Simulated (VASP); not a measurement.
Consider the following.

```xyz
4
Lattice="4.4133 2.4733 2.4733 2.4733 4.4133 2.4733 2.4733 2.4733 4.4133" Properties=species:S:1:pos:R:3 pbc="T T T"
Fe     0.0000     0.0000     0.0000
Fe     4.6800     4.6800     4.6800
O      2.3400     2.3400     2.3400
O      7.0200     7.0200     7.0200
```
Starting moments (μB, in the order of the record's atoms Fe Fe O O): 3.2 -3.2 0.0 0.0.

All values below come from LDA (Ceperley-Alder, Perdew-Zunger), VASP's LDA PAW potentials (set 64) (plane waves; VASP). Settings: 520 eV cut-off, Gaussian smearing of 0.050 eV, potentials Fe O.

Task: Predict the cell moment, band gap (along the path) with the smallest direct gap where there is one.

Result: 
```json
{
 "band gap (along the path)": "none (metal, semimetal or under 0.01 eV)",
 "cell_moment": "0.00 μB"
}
```

Total energies compare only between runs with the same potentials, cut-off and functional.

The compound is FeO in the rock salt, AFM-II order structure. It was relaxed first, which changed the volume by -13 %.
